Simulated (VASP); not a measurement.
Here is a VASP 6.6.1 calculation.

The input run.py:

```python
from ase.calculators.vasp import Vasp
from ase.dft.dos import DOS
from ase.io import read

atoms = read('Na2Ta3.xyz')
calc = Vasp(
    directory='calc',
    pp='PBE',
    setups='recommended',
    prec='Accurate',
    encut=520,
    ediff=1e-06,
    ismear=0,
    sigma=0.01,
    lreal=False,
    lasph=True,
    nelm=60,
    algo='Normal',
    isif=2,
    lwave=False,
    lcharg=False,
    lmaxmix=4,
    gga='91',
    ivdw=12,
    vdw_s6=1.0,
    vdw_s8=1.9598,
    vdw_a1=0.6319,
    vdw_a2=4.5718,
    lorbit=11,
    kpts=[8, 8, 5],
    gamma=True,
    nbands=32,
)
atoms.calc = calc

print('energy (eV):', atoms.get_potential_energy())
print('free energy (eV):', atoms.get_potential_energy(force_consistent=True))
print('forces (eV/A):')
print(atoms.get_forces())
print('stress (eV/A^3, Voigt):', atoms.get_stress())
print('Fermi level (eV):', calc.get_fermi_level())
dos = DOS(calc, width=0.05, window=(-10, 10), npts=301)
print('E - E_F (eV), DOS (1/eV)')
for e, g in zip(dos.get_energies(), dos.get_dos()):
    print(f'{e:8.3f} {g:10.4f}')
```

The input Na2Ta3.xyz:

```xyz
5
Lattice="3.9108538700 0.0000000000 0.0000000000 -1.9554269300 3.3868988000 0.0000000000 0.0000000000 0.0000000000 5.9564976100" Properties=species:S:1:pos:R:3 pbc="T T T"
Na     1.9554269562      1.1289662554      4.5347276147
Na    -0.0000000162      2.2579325446      1.4217699953
Ta     1.9554269562      1.1289662554      2.0913955254
Ta    -0.0000000162      2.2579325446      3.8651020846
Ta     0.0000000000      0.0000000000      0.0000000000
```

Potentials or basis: VASP PAW PBE potentials, release 64 (Na_pv, Ta_pv).

Run with:

```sh
$ python run.py
```

Problem. Predict the band gap on the k mesh.

Solution. None (metal or under the smearing width).

Problem. Predict the pressure.

Solution. 36.0 GPa.

Stress tensor (GPa, compression positive):
```
38.82  0.00  0.00
 0.00 38.82  0.00
 0.00  0.00 30.49
```

Caveat: the pressure on the cell as given is tens of GPa; the PAW data sets were made with another functional, which shifts forces and pressure a little; pairwise dispersion overbinds metals, which lowers pressure and volume. Spin-orbit coupling is left out, which matters for the levels of Ta.

Run time: the VASP run behind this (5 atoms in its input) needed 93 s on one MPI rank of Intel Xeon Platinum 8259CL (Skylake/Cascade Lake). The host was shared with other jobs.
